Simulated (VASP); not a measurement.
Level of theory: r2SCAN meta-GGA, VASP's PBE PAW potentials (set 64) (plane waves; VASP).

The input files of a VASP run:

### KPOINTS
```
Automatic mesh
0
Gamma
10 10 10
0 0 0
```

POSCAR:
```
HgSe
1
    0.0000000000     3.1569207619     3.1569207619
    3.1569207619     0.0000000000     3.1569207619
    3.1569207619     3.1569207619     0.0000000000
Hg Se
1 1
Direct
  0.0000000000   0.0000000000   0.0000000000
  0.2500000000   0.2500000000   0.2500000000
```

**INCAR**
```
LASPH = .TRUE.   # aspherical one-centre terms
LMAXMIX = 6   # l cut-off of mixed one-centre charges
EDIFF = 1E-7   # SCF stop (eV)
ISMEAR = 1   # Methfessel-Paxton
METAGGA = R2SCAN
ALGO = Normal   # blocked Davidson
LWAVE = .FALSE.
LCHARG = .FALSE.
ISIF = 2
NELM = 100   # most electronic steps
LREAL = .FALSE.   # projection in real space or not
ENCUT = 520   # plane-wave cut-off (eV)
LMIXTAU = .TRUE.
PREC = Accurate
SIGMA = 0.1
SYSTEM = HgSe
```

POTCAR, in this order: Hg Se (PBE.64 set). Program: vasp_std.

What VASP printed:

OUTCAR:
```
 ion  position               nearest neighbor table
   1  0.000  0.000  0.000-   2 2.73   2 2.73   2 2.73   2 2.73
   2  0.250  0.250  0.250-   1 2.73   1 2.73   1 2.73   1 2.73
  LATTYP: Found a face centered cubic cell.
 ALAT       =     6.3138415238
 Subroutine PRICEL returns:
 Original cell was already a primitive cell.
 Subroutine GETGRP returns: Found 24 space group operations
The static configuration has the point symmetry T_d .
The dynamic configuration has the point symmetry T_d .
 Subroutine INISYM returns: Found 24 space group operations
 Subroutine IBZKPT returns following result:
 Found     47 irreducible k-points:

 Following reciprocal coordinates:
            Coordinates               Weight
  0.000000  0.000000  0.000000      1.000000
  0.100000  0.000000  0.000000      8.000000
  0.200000  0.000000  0.000000      8.000000
  0.300000  0.000000  0.000000      8.000000
  0.400000  0.000000  0.000000      8.000000
  0.500000  0.000000  0.000000      4.000000
  0.100000  0.100000  0.000000      6.000000
  0.200000  0.100000  0.000000     24.000000
  0.300000  0.100000  0.000000     24.000000
  0.400000  0.100000  0.000000     24.000000
  0.500000  0.100000  0.000000     24.000000
 -0.400000  0.100000  0.000000     24.000000
 -0.300000  0.100000  0.000000     24.000000
 -0.200000  0.100000  0.000000     24.000000
 -0.100000  0.100000  0.000000     12.000000
  0.200000  0.200000  0.000000      6.000000
  0.300000  0.200000  0.000000     24.000000
  0.400000  0.200000  0.000000     24.000000
  0.500000  0.200000  0.000000     24.000000
 -0.400000  0.200000  0.000000     24.000000
 -0.300000  0.200000  0.000000     24.000000
 -0.200000  0.200000  0.000000     12.000000
  0.300000  0.300000  0.000000      6.000000
  0.400000  0.300000  0.000000     24.000000
...
```

OSZICAR:
```
       N       E                     dE             d eps       ncg     rms          rms(c)
DAV:   1     0.513608468592E+02    0.51361E+02   -0.86205E+03  1230   0.124E+03
DAV:   2    -0.642237042490E+02   -0.11558E+03   -0.10873E+03  1337   0.279E+02
DAV:   3    -0.695427106471E+02   -0.53190E+01   -0.52931E+01  1482   0.618E+01
DAV:   4    -0.695725653092E+02   -0.29855E-01   -0.29843E-01  1277   0.482E+00
DAV:   5    -0.695727292354E+02   -0.16393E-03   -0.16392E-03  1482   0.339E-01    0.615E+00
DAV:   6    -0.640373584315E+02    0.55354E+01   -0.36437E+00  1242   0.292E+01    0.886E+00
DAV:   7    -0.641175951286E+02   -0.80237E-01   -0.26841E-01  1222   0.636E+00    0.536E+00
DAV:   8    -0.640167515428E+02    0.10084E+00   -0.16401E-01  1292   0.404E+00    0.119E+00
DAV:   9    -0.641192566719E+02   -0.10251E+00   -0.74746E-02  1227   0.265E+00    0.489E-01
DAV:  10    -0.641118704439E+02    0.73862E-02   -0.68161E-03  1237   0.982E-01    0.274E-01
DAV:  11    -0.641180867243E+02   -0.62163E-02   -0.67275E-03  1222   0.896E-01    0.108E-01
DAV:  12    -0.641203731095E+02   -0.22864E-02   -0.12596E-03  1327   0.319E-01    0.689E-02
DAV:  13    -0.641183800355E+02    0.19931E-02   -0.21530E-03  1222   0.450E-01    0.532E-02
DAV:  14    -0.641195614518E+02   -0.11814E-02   -0.13214E-04  1232   0.989E-02    0.341E-02
DAV:  15    -0.641192686184E+02    0.29283E-03   -0.15503E-05  1432   0.399E-02    0.368E-02
DAV:  16    -0.641206164778E+02   -0.13479E-02   -0.88640E-04  1222   0.268E-01    0.258E-03
DAV:  17    -0.641206144853E+02    0.19925E-05   -0.27943E-05  1422   0.391E-02    0.868E-03
DAV:  18    -0.641206225783E+02   -0.80930E-05   -0.23730E-06  1247   0.148E-02    0.683E-03
DAV:  19    -0.641206220335E+02    0.54482E-06   -0.56582E-07  1292   0.799E-03    0.174E-03
DAV:  20    -0.641206239730E+02   -0.19395E-05   -0.68765E-07  1242   0.929E-03    0.829E-04
DAV:  21    -0.641206242129E+02   -0.23995E-06   -0.12035E-07   981   0.327E-03    0.512E-04
DAV:  22    -0.641206242790E+02   -0.66082E-07   -0.15982E-08   656   0.147E-03
   1 F= -.64120624E+02 E0= -.64120687E+02  d E =0.186733E-03
```

**OUTCAR**
```
------------------------ aborting loop because EDIFF is reached ----------------------------------------
  FORCE on cell =-STRESS in cart. coord.  units (eV):
  Direction    XX          YY          ZZ          XY          YZ          ZX
  --------------------------------------------------------------------------------------
  Total       -0.9953193     -0.9953193     -0.9953193     -0.0000000      0.0000000      0.0000000
  in kB      -25.3426464    -25.3426464    -25.3426464     -0.0000000      0.0000000      0.0000000
  external PRESSURE =     -25.3426464 kB  Pullay stress =       0.0000000 kB
  volume of cell :       62.92
      direct lattice vectors                 reciprocal lattice vectors
     0.000000000  3.156920762  3.156920762    -0.158382182  0.158382182  0.158382182
     3.156920762  0.000000000  3.156920762     0.158382182 -0.158382182  0.158382182
     3.156920762  3.156920762  0.000000000     0.158382182  0.158382182 -0.158382182
 POSITION                                       TOTAL-FORCE (eV/Angst)
 -----------------------------------------------------------------------------------
      0.00000      0.00000      0.00000        -0.000000     -0.000000     -0.000000
      1.57846      1.57846      1.57846         0.000000      0.000000      0.000000
 -----------------------------------------------------------------------------------
    total drift:                                0.000000      0.000000      0.000000
  FREE ENERGIE OF THE ION-ELECTRON SYSTEM (eV)
  ---------------------------------------------------
  free  energy   TOTEN  =       -64.1206242790 eV

  energy  without entropy=      -64.1208110117  energy(sigma->0) =      -64.12068652
```
(Selected blocks of OUTCAR.)

The compound is HgSe in the zinc blende structure. This cell is one point of a volume scan, at 1.06 of the reference volume.
